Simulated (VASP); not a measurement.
Calculation: LDA (Ceperley-Alder, Perdew-Zunger), VASP's LDA PAW potentials (set 64) (plane waves; VASP).

VASP ran on this input.

POSCAR:
```
CuI
1
    0.0000000000     3.0250000000     3.0250000000
    3.0250000000     0.0000000000     3.0250000000
    3.0250000000     3.0250000000     0.0000000000
Cu I
1 1
Direct
  0.0000000000   0.0000000000   0.0000000000
  0.2500000000   0.2500000000   0.2500000000
```

### INCAR
```
ALGO = Normal   ! blocked Davidson
ENCUT = 400   ! plane-wave cut-off (eV)
LREAL = .FALSE.
EDIFF = 1E-6   ! SCF stop (eV)
PREC = Accurate
LMAXMIX = 4   ! l cut-off of mixed one-centre charges
SIGMA = 0.05   ! width (eV)
SYSTEM = CuI
LCHARG = .FALSE.
LWAVE = .FALSE.
IBRION = 2
EDIFFG = -0.01   ! ionic stop
LASPH = .TRUE.   ! aspherical one-centre terms
NELM = 100
NSW = 60   ! most ionic steps
ISIF = 3   ! ions, shape and volume
ISMEAR = 0
```

KPOINTS:
```
Automatic mesh
0
Gamma
7 7 7
0 0 0
```

POTCAR, in this order: Cu I (LDA.64 set). Program: vasp_std.

The resulting files:

File OUTCAR:
```
 ion  position               nearest neighbor table
   1  0.000  0.000  0.000-   2 2.62   2 2.62   2 2.62   2 2.62
   2  0.250  0.250  0.250-   1 2.62   1 2.62   1 2.62   1 2.62
  LATTYP: Found a face centered cubic cell.
 ALAT       =     6.0500000000
 Subroutine PRICEL returns:
 Original cell was already a primitive cell.
 Subroutine GETGRP returns: Found 24 space group operations
The static configuration has the point symmetry T_d .
The dynamic configuration has the point symmetry T_d .
 Subroutine INISYM returns: Found 24 space group operations
 Subroutine IBZKPT returns following result:
 Found     20 irreducible k-points:

 Following reciprocal coordinates:
            Coordinates               Weight
  0.000000  0.000000  0.000000      1.000000
  0.142857  0.000000  0.000000      8.000000
  0.285714  0.000000  0.000000      8.000000
  0.428571  0.000000  0.000000      8.000000
  0.142857  0.142857  0.000000      6.000000
  0.285714  0.142857  0.000000     24.000000
  0.428571  0.142857  0.000000     24.000000
 -0.428571  0.142857  0.000000     24.000000
 -0.285714  0.142857  0.000000     24.000000
 -0.142857  0.142857  0.000000     12.000000
  0.285714  0.285714  0.000000      6.000000
  0.428571  0.285714  0.000000     24.000000
 -0.428571  0.285714  0.000000     24.000000
 -0.285714  0.285714  0.000000     12.000000
  0.428571  0.428571  0.000000      6.000000
 -0.428571  0.428571  0.000000     12.000000
  0.428571  0.285714  0.142857     24.000000
 -0.428571  0.285714  0.142857     48.000000
 -0.428571  0.428571  0.142857     24.000000
 -0.285714  0.428571  0.142857     24.000000
   k-points           NKPTS =     20   k-points in BZ     NKDIM =     20   number of bands    NBANDS=     13
   number of dos      NEDOS =    301   number of ions     NIONS =      2
   total plane-waves  NPLWV =  21952
   dimension x,y,z NGX =    28 NGY =   28 NGZ =   28
   dimension x,y,z NGXF=    56 NGYF=   56 NGZF=   56
   ions per type =               1   1
   PREC   = accura    normal or accurate (medium, high low for compatibility)
   ISTART =      0    job   : 0-new  1-cont  2-samecut
   ICHARG =      2    charge: 1-file 2-atom 10-const
   ISPIN  =      1    spin polarized calculation?
   LNONCOLLINEAR =      F non collinear calculations
   LSORBIT =      F    spin-orbit coupling
   INIWAV =      1    electr: 0-lowe 1-rand  2-diag
   ENCUT  =  400.0 eV  29.40 Ry    5.42 a.u.   6.98  6.98  6.98*2*pi/ulx,y,z
   NELM   =    100;   NELMIN=  2; NELMDL= -5     # of ELM steps
   EDIFF  = 0.1E-05   stopping-criterion for ELM
   LREAL  =      F    real-space projection
   NLSPLINE    = F    spline interpolate recip. space projectors
   LMAXMIX     =    4 max onsite mixed and CHGCAR
   VOSKOWN=      0    Vosko Wilk Nusair interpolation
   EDIFFG = -.1E-01   stopping-criterion for IOM
   NSW    =     60    number of steps for IOM
   NBLOCK =      1;   KBLOCK =     60    inner block; outer block
   IBRION =      2    ionic relax: 0-MD 1-quasi-New 2-CG
   NFREE  =      1    steps in history (QN), initial steepest desc. (CG)
   ISIF   =      3    stress and relaxation
   ISYM   =      2    0-nonsym 1-usesym 2-fastsym
   TEIN   =    0.0    initial temperature
   TEBEG  =    0.0;   TEEND  =   0.0 temperature during run
   SMASS  =  -3.00    Nose mass-parameter (am)
   PSTRESS=    0.0 pullay stress
   NELECT =      18.0000    total number of electrons
   EFERMI =   0.00;   METHOD = LEGACY
   ISMEAR =     0;   SIGMA  =   0.05  broadening in eV -4-tet -1-fermi 0-gaus
   IALGO  =     38    algorithm
   LDIAG  =      T    sub-space diagonalisation (order eigenvalues)
   IMIX   =      4    mixing-type and parameters
     AMIX     =   0.40;   BMIX     =  1.00
     AMIX_MAG =   1.60;   BMIX_MAG =  1.00
...
```

File OSZICAR:
```
       N       E                     dE             d eps       ncg     rms          rms(c)
DAV:   1     0.979243931792E+02    0.97924E+02   -0.69132E+03   520   0.122E+03
DAV:   2    -0.186402422622E+00   -0.98111E+02   -0.91330E+02   525   0.248E+02
DAV:   3    -0.694914240683E+01   -0.67627E+01   -0.66673E+01   703   0.774E+01
DAV:   4    -0.718620285910E+01   -0.23706E+00   -0.23693E+00   660   0.130E+01
DAV:   5    -0.719319289931E+01   -0.69900E-02   -0.69898E-02   757   0.224E+00    0.559E+00
DAV:   6    -0.710368054541E+01    0.89512E-01   -0.41042E+00   536   0.590E+01    0.355E+00
DAV:   7    -0.693277064857E+01    0.17091E+00   -0.91469E-01   565   0.357E+01    0.175E+00
DAV:   8    -0.693235496509E+01    0.41568E-03   -0.65291E-02   786   0.461E+00    0.514E-01
DAV:   9    -0.692831210543E+01    0.40429E-02   -0.13703E-02   658   0.372E+00    0.272E-01
DAV:  10    -0.692831255892E+01   -0.45350E-06   -0.62793E-04   613   0.187E-01    0.209E-01
DAV:  11    -0.692809768778E+01    0.21487E-03   -0.16238E-03   652   0.138E+00    0.375E-02
DAV:  12    -0.692809711387E+01    0.57391E-06   -0.21908E-04   776   0.267E-01    0.444E-02
DAV:  13    -0.692809697974E+01    0.13413E-06   -0.22936E-06   503   0.180E-02
   1 F= -.69280970E+01 E0= -.69280970E+01  d E =-.692810E+01
       N       E                     dE             d eps       ncg     rms          rms(c)
DAV:   1    -0.109227801095E+02   -0.39947E+01   -0.50723E+01   520   0.175E+02    0.192E+01
DAV:   2    -0.116318899781E+02   -0.70911E+00   -0.79120E+01   520   0.261E+02    0.109E+01
DAV:   3    -0.719313058747E+01    0.44388E+01   -0.14861E+01   615   0.121E+02    0.316E+00
DAV:   4    -0.704785705520E+01    0.14527E+00   -0.30942E+00   743   0.571E+01    0.241E+00
DAV:   5    -0.701807448312E+01    0.29783E-01   -0.93143E-01   676   0.273E+01    0.163E+00
DAV:   6    -0.701317588673E+01    0.48986E-02   -0.22927E-02   805   0.274E+00    0.136E+00
DAV:   7    -0.700450245087E+01    0.86734E-02   -0.92254E-02   610   0.999E+00    0.443E-01
DAV:   8    -0.700268404004E+01    0.18184E-02   -0.88938E-03   635   0.325E+00    0.202E-01
DAV:   9    -0.700271225402E+01   -0.28214E-04   -0.37282E-04   545   0.161E-01    0.157E-01
DAV:  10    -0.700271062832E+01    0.16257E-05   -0.12739E-05   732   0.314E-02    0.130E-01
DAV:  11    -0.700264761734E+01    0.63011E-04   -0.23365E-04   716   0.556E-01    0.233E-02
DAV:  12    -0.700265048264E+01   -0.28653E-05   -0.45182E-05   702   0.785E-02    0.136E-02
DAV:  13    -0.700265050447E+01   -0.21831E-07   -0.32624E-07   305   0.535E-03
   2 F= -.70026505E+01 E0= -.70026505E+01  d E =-.745535E-01
       N       E                     dE             d eps       ncg     rms          rms(c)
DAV:   1    -0.702548103141E+01   -0.22831E-01   -0.36469E-01   520   0.162E+01    0.114E+00
DAV:   2    -0.701201452113E+01    0.13467E-01   -0.21322E-01   530   0.163E+01    0.471E-01
DAV:   3    -0.700437277240E+01    0.76417E-02   -0.43420E-02   525   0.746E+00    0.207E-01
DAV:   4    -0.700360230513E+01    0.77047E-03   -0.24556E-03   687   0.624E-01    0.675E-02
DAV:   5    -0.700356448691E+01    0.37818E-04   -0.71594E-05   769   0.207E-01    0.550E-02
DAV:   6    -0.700353887899E+01    0.25608E-04   -0.24999E-05   825   0.104E-01    0.866E-03
DAV:   7    -0.700353868107E+01    0.19791E-06   -0.37092E-06   580   0.493E-02
   3 F= -.70035387E+01 E0= -.70035387E+01  d E =-.754417E-01
       N       E                     dE             d eps       ncg     rms          rms(c)
DAV:   1    -0.700464067701E+01   -0.11018E-02   -0.18058E-02   520   0.357E+00    0.258E-01
DAV:   2    -0.700399362270E+01    0.64705E-03   -0.11147E-02   525   0.365E+00    0.110E-01
DAV:   3    -0.700358010760E+01    0.41352E-03   -0.22817E-03   520   0.174E+00    0.450E-02
DAV:   4    -0.700354425675E+01    0.35851E-04   -0.12325E-04   590   0.107E-01    0.155E-02
DAV:   5    -0.700354192017E+01    0.23366E-05   -0.52351E-06   667   0.669E-02    0.125E-02
DAV:   6    -0.700354076937E+01    0.11508E-05   -0.77758E-07   270   0.164E-02    0.420E-03
DAV:   7    -0.700354064510E+01    0.12427E-06   -0.58738E-07   260   0.153E-02
   4 F= -.70035406E+01 E0= -.70035406E+01  d E =-.754437E-01
```

### OUTCAR
```
------------------------ aborting loop because EDIFF is reached ----------------------------------------
  FORCE on cell =-STRESS in cart. coord.  units (eV):
  Direction    XX          YY          ZZ          XY          YZ          ZX
  --------------------------------------------------------------------------------------
  Total       -0.0176597     -0.0176597     -0.0176597     -0.0000000     -0.0000000     -0.0000000
  in kB       -0.5621172     -0.5621172     -0.5621172     -0.0000000     -0.0000000     -0.0000000
  external PRESSURE =      -0.5621172 kB  Pullay stress =       0.0000000 kB
  volume of cell :       50.33
      direct lattice vectors                 reciprocal lattice vectors
     0.000000000  2.930528231  2.930528231    -0.170617705  0.170617705  0.170617705
     2.930528231 -0.000000000  2.930528231     0.170617705 -0.170617705  0.170617705
     2.930528231  2.930528231  0.000000000     0.170617705  0.170617705 -0.170617705
  FREE ENERGIE OF THE ION-ELECTRON SYSTEM (eV)
  ---------------------------------------------------
  free  energy   TOTEN  =        -7.0035406451 eV

  energy  without entropy=       -7.0035406451  energy(sigma->0) =       -7.00354065

 reached required accuracy - stopping structural energy minimisation
```
(Selected blocks of OUTCAR.)

### CONTCAR
```
CuI
   1.00000000000000
     0.0000000000000000    2.9305282312794225    2.9305282312794225
     2.9305282312794225   -0.0000000000000000    2.9305282312794225
     2.9305282312794225    2.9305282312794225    0.0000000000000000
  Cu              I
     1     1
Direct
     0.0000000000000000    0.0000000000000000    0.0000000000000000
     0.2500000000000000    0.2500000000000000    0.2500000000000000
```

Energy and stress use the plane-wave basis of the starting cell.

The compound is CuI in the zinc blende structure. This run relaxes it. Symmetry was kept, so distortions that lower it aren't found.
